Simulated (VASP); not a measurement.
CdSe (wurtzite) is relaxed at rising pressure, each step from the one before. Symmetry mostly holds the structure type, and other phases were not tried. Real CdSe turns to rock salt under modest pressure, so the strongly compressed rows are for wurtzite held beyond its range of stability. The mesh follows the cell, and a change of mesh leaves a small step in the series.

Consider the following.

CdSe has the hexagonal space group P6₃mc (No. 186), the wurtzite structure, Pearson symbol hP4. Cell: a = 4.395 Å, b = 4.395 Å, c = 7.166 Å, α = 90.00°, β = 90.00°, γ = 120.00°. Cd on 2b has 4 Se at 2.688–2.694 Å (tetrahedral). Se on 2b is surrounded by 4 Cd at 2.688–2.694 Å (tetrahedral). (Neighbours: up to the widest gap in distance over summed covalent radii, below 1.35, at either atom; cation-cation and far metal-metal contacts left out.)

The numbers are results of PBE GGA, VASP's PBE PAW potentials (set 64) (plane waves; VASP), not measurements. Run with 500 eV cut-off, 6×6×3 Γ-centred mesh, Gaussian smearing of 0.050 eV (at 45 GPa first-order Methfessel–Paxton smearing of 0.1 eV), potentials Cd Se.

| P (GPa) | V (Å³/atom) | H − H(0) (eV/atom) | space group | k-mesh |
|---|---|---|---|---|
| 0 | 29.97 | 0.000 | P6_3mc | 6×6×3 |
| 5 | 27.33 | 0.890 | P6_3mc | 6×6×3 |
| 10 | … | … | P6_3mc | 6×6×4 |
| 20 | … | … | P6_3mc | 6×6×4 |
| 30 | 21.29 | 4.621 | P6_3mc | 7×7×3 |
| 45 | 18.58 | 6.493 | P6_3mc | 11×11×4 |

Q: Some entries are withheld; supply them.

A: 
- 20, V (Å³/atom): 23.31
- 20, H − H(0) (eV/atom): 3.235
- 10, V (Å³/atom): 25.62
- 10, H − H(0) (eV/atom): 1.714

Pressures at which the relaxation failed are left out.

The compound is CdSe in the wurtzite structure.
